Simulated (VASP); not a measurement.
A convergence study with VASP on Dy (hcp): one setting is varied, all else stays as given below, so the limit is that of these other settings. The cell's lengths are 1 % over those of the tabulated start and one atom is moved, so it is off equilibrium.

```
Dy
1.0
    1.81295    -3.14012     0.00000
    1.81295     3.14012     0.00000
    0.00000     0.00000     5.70650
Dy
2
Direct
  0.33333   0.66667   0.25000
  0.68338   0.35005   0.75000
```

The numbers are results of PBE GGA, VASP's PBE PAW potentials (set 64) (plane waves; VASP 6.6.1), not measurements. The tightest run used: 1000 eV cut-off, 13×13×7 Γ-centred mesh, first-order Methfessel-Paxton smearing of 0.10 eV, potentials Dy_3.

The 4f electrons are frozen in the core of the lanthanide potential, so 4f levels, which can set the real gap, and their magnetism are missing.

The reference is ENCUT = 1000, which took about 10 core-minutes. The timings are rough (shared machines, no repeats); factors under 2 mean little.

**Question.** Of the settings ENCUT = 150; ENCUT = 200; ENCUT = 250; ENCUT = 300; ENCUT = 350; ENCUT = 400; ENCUT = 450; ENCUT = 500; ENCUT = 550; ENCUT = 600; ENCUT = 650; ENCUT = 700; ENCUT = 750; ENCUT = 800; ENCUT = 850; ENCUT = 1000, which is the lowest that keeps the difference from the reference in the stress, largest component (GPa) within 0.1 from there on, and what does it cost?

**Answer.** ENCUT = 250; its cost over the reference is about 1/7.
| setting | difference in the stress, largest component (GPa) | cost over the reference |
|---|---|---|
| ENCUT = 150 | 0.56 | about 1/10 |
| ENCUT = 200 | 0.29 | about 1/9 |
| ENCUT = 250 | 0.06 | about 1/7 |
| ENCUT = 300 | 0.05 | about 1/6 |
| ENCUT = 350 | 0.03 | about 1/3 |
| ENCUT = 400 | 0.02 | about 1/4 |
| ENCUT = 450 | 0.02 | about 1/3 |
| ENCUT = 500 | 0.02 | about 1/2 |
| ENCUT = 550 | 0.01 | about 1/2 |
| ENCUT = 600 | 0.00 | about 1/2 |
| ENCUT = 650 | 0.00 | within a factor of 2 |
| ENCUT = 700 | 0.00 | within a factor of 2 |
| ENCUT = 750 | 0.00 | within a factor of 2 |
| ENCUT = 800 | 0.00 | within a factor of 2 |
| ENCUT = 850 | 0.00 | within a factor of 2 |
| ENCUT = 1000 | 0.00 | reference |

Left out are rungs that failed or repeat a setting and relaxations that didn't move; long series are thinned to 24 rows.

The compound is Dy in the hcp structure. The cell was not relaxed at this level, it is distorted from the ideal structure.
